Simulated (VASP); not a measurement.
Consider the following.

```
SnSe
1.0
    0.00000     3.02873     3.02873
    3.02873     0.00000     3.02873
    3.02873     3.02873     0.00000
Sn Se
1 1
Direct
  0.00000   0.00000   0.00000
  0.50000   0.50000   0.50000
```

These are PBE GGA, VASP's PBE PAW potentials (set 64) (plane waves; VASP) values and carry that method's errors. Settings: 400 eV cut-off, 6×6×6 Γ-centred mesh, Gaussian smearing of 0.050 eV, potentials Sn_d Se.

### Question
What does the run give for the energy per atom (σ→0)?

### Answer

```json
{
 "energy per atom (σ→0)": "-4.118 eV/atom"
}
```

The absolute energy has meaning only against runs of the same code, potentials and settings.

The structure comes from a computed database's SnSe entry (Fm-3m); how it stands against other phases isn't given here. It was relaxed first.
